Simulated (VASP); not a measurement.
Method: PBEsol GGA, VASP's PBE PAW potentials (set 64) (plane waves; VASP).

VASP input:

INCAR:
```
SIGMA = 0.05   # width (eV)
ALGO = Normal   # blocked Davidson
LCHARG = .FALSE.
ENCUT = 520
LMAXMIX = 6
LREAL = .FALSE.
GGA = PS   # PBEsol
NELM = 100
LASPH = .TRUE.   # aspherical one-centre terms
LORBIT = 11
LWAVE = .FALSE.
ISMEAR = 0
ICHARG = 11   # fixed density
EDIFF = 1E-7
PREC = Accurate
SYSTEM = HfZr3C4
```

**KPOINTS**
```
k-points along high-symmetry lines
12
Line-mode
Reciprocal
  0.000000   0.000000   0.000000 ! GAMMA
  0.000000   0.000000  -0.500000 ! T

  0.000000   0.000000  -0.500000 ! T
 -0.328125   0.328125  -0.500000 ! H_2

 -0.343750   0.328125  -0.187500 ! H_0
  0.000000   0.500000   0.500000 ! L

  0.000000   0.500000   0.500000 ! L
  0.000000   0.000000   0.000000 ! GAMMA

  0.000000   0.000000   0.000000 ! GAMMA
 -0.335938   0.335938   0.000000 ! S_0

 -0.335938   0.328125  -0.343750 ! S_2
 -0.500000   0.000000  -1.000000 ! F

 -0.500000   0.000000  -1.000000 ! F
  0.000000   0.000000   0.000000 ! GAMMA
```

POSCAR:
```
HfZr3C4
1.0
  0.0000000000   2.3276583365   2.3276583365
  2.3276583365   0.0000000000   2.3276583365
  9.3142060912   9.3142060912  -0.0035727452
Zr C Hf
3 4 1
Direct
  0.0018099102   0.0018099102   0.9986425673
  0.0000000000   0.0000000000   0.2500000000
  0.9981900898   0.9981900898   0.5013574327
  0.5009166616   0.5009166616   0.1243125039
  0.4990833384   0.4990833384   0.3756874961
  0.4965720317   0.4965720317   0.6275709761
  0.5034279683   0.5034279683   0.8724290239
  0.0000000000   0.0000000000   0.7500000000
```

POTCAR, in this order: Zr_sv C Hf_pv (PBE.64 set). Program: vasp_std. Read from the step before: CHGCAR.

Output

### OSZICAR
```
       N       E                     dE             d eps       ncg     rms          rms(c)
DAV:   1     0.520461828884E+03    0.52046E+03   -0.34289E+04  6216   0.169E+03
DAV:   2    -0.310522041151E+02   -0.55151E+03   -0.53632E+03  7089   0.454E+02
DAV:   3    -0.781790741854E+02   -0.47127E+02   -0.45845E+02 10152   0.965E+01
DAV:   4    -0.807743362594E+02   -0.25953E+01   -0.25785E+01  8990   0.213E+01
DAV:   5    -0.808713942111E+02   -0.97058E-01   -0.96804E-01  9014   0.367E+00
DAV:   6    -0.808730395037E+02   -0.16453E-02   -0.16439E-02  9067   0.527E-01
DAV:   7    -0.808730865304E+02   -0.47027E-04   -0.47005E-04  9058   0.727E-02
DAV:   8    -0.808730878001E+02   -0.12697E-05   -0.12700E-05  8760   0.107E-02
DAV:   9    -0.808730878345E+02   -0.34438E-07   -0.34010E-07  6756   0.158E-03
   1 F= -.80873088E+02 E0= -.80871649E+02  d E =-.287847E-02
```

File OUTCAR:
```
 val. band max:        9.3927393534   @ k =  -0.0305   0.0305   0.0000

 cond. band min:       9.4078228302   @ k =   0.0000   0.0000  -0.1364



 k-point     1 :       0.0000    0.0000    0.0000
  band No.  band energies     occupation
      1     -39.0792      2.00000
      2     -39.0494      2.00000
      3     -38.9970      2.00000
      4     -20.9508      2.00000
      5     -20.6154      2.00000
      6     -20.6154      2.00000
      7     -17.6147      2.00000
      8     -17.3266      2.00000
      9     -16.9561      2.00000
     10     -16.8883      2.00000
     11     -16.8883      2.00000
     12     -16.8676      2.00000
     13     -16.8675      2.00000
     14     -16.8262      2.00000
     15     -16.8262      2.00000
     16      -2.8760      2.00000
     17      -1.5240      2.00000
     18      -1.3026      2.00000
     19       0.6048      2.00000
     20       3.2064      2.00000
     21       5.7916      2.00000
     22       5.7916      2.00000
     23       5.9156      2.00000
     24       5.9957      2.00000
     25       6.9904      2.00000
     26       6.9904      2.00000
     27       7.0207      2.00000
     28       7.0207      2.00000
     29       9.7867      0.00000
     30       9.7899      0.00000
     31       9.7899      0.00000
     32       9.9226      0.00000
     33       9.9347      0.00000
     34       9.9347      0.00000
     35      11.3964      0.00000
     36      11.4093      0.00000
     37      11.6374      0.00000

 k-point     2 :       0.0000    0.0000   -0.0455
  band No.  band energies     occupation
      1     -39.0792      2.00000
      2     -39.0494      2.00000
      3     -38.9970      2.00000
      4     -20.9508      2.00000
      5     -20.6154      2.00000
      6     -20.6154      2.00000
      7     -17.6151      2.00000
      8     -17.3259      2.00000
      9     -16.9565      2.00000
     10     -16.8883      2.00000
     11     -16.8883      2.00000
     12     -16.8676      2.00000
...
```

The density is held fixed in this step, so its total energy and stress have no physical meaning. The result is a metal: the band edges that OUTCAR prints are only the highest filled and lowest empty levels among the k-points of the path, and their small distance is no band gap. Unless said otherwise, spin-orbit coupling is left out, though it shifts the bands of the heavy elements here.

The structure was generated: HfZr3C4 was put into an ordered model structure (R-3m), which need not be its known phase. It was relaxed first.
